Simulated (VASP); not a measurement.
Here is a VASP 6.6.1 calculation.

Contents of INCAR:

```
SYSTEM = GaSi2P
PREC     = Accurate       ! precision mode
ENCUT    = 520            ! plane-wave cutoff, eV
EDIFF    = 1E-7           ! SCF threshold, eV
ISMEAR   = 0              ! smearing method
SIGMA    = 0.05           ! smearing width, eV
LREAL    = .False.        ! projectors in reciprocal space
LASPH    = .True.         ! aspherical terms in the spheres
NELM     = 80             ! most SCF steps
ALGO     = Normal         ! electronic algorithm
ISIF     = 2              ! what is computed and relaxed
LWAVE    = .False.        ! write WAVECAR
LCHARG   = .True.         ! write CHGCAR
GGA      = PE             ! functional
LVHAR    = .True.       
KPAR     = 2
```

File KPOINTS:

```
Automatic mesh
0
Gamma
  6 4 3
  0 0 0
```

Contents of POSCAR:

```
GaSi2P
1.0
    3.8520799298      0.0000000000      0.0000000000
    0.0000000000      5.4476636800      0.0000000000
    0.0000000000      0.0000000000      7.7041652367
Ga P Si
2 2 4
Direct
    0.0000000000      0.0000000000      0.0000000000
    0.5000000000      0.5000000000      0.2503999354
    0.0000000000      0.2500000000      0.2503999354
    0.5000000000      0.7500000000      0.0000000000
    0.0000000000      0.0000000000      0.5007998708
    0.5000000000      0.5000000000      0.7503999354
    0.0000000000      0.2500000000      0.7503999354
    0.5000000000      0.7500000000      0.5007998708
```

Potentials or basis: VASP PAW PBE potentials, release 64 (Ga_d, P, Si).

The run is started by

```sh
$ cat potpaw_PBE.64/Ga_d/POTCAR potpaw_PBE.64/P/POTCAR potpaw_PBE.64/Si/POTCAR > POTCAR
$ mpirun -np 2 vasp_std > vasp.out
```

Predict the pressure.

1.8 GPa.

What does it give for the band gap on the k mesh?

0.90 eV, indirect (least direct gap 0.98 eV).

Stress tensor (GPa, compression positive):
```
 2.39  0.00  0.00
 0.00  1.56 -0.01
 0.00 -0.01  1.50
```

As with any semilocal functional, this PBE gap is likely too small.

Time and hardware: the VASP run behind this (8 atoms in its input) took 54 s of wall time on 2 MPI ranks of Intel Xeon Platinum 8488C (Sapphire Rapids). The host was shared, so the time is rough.
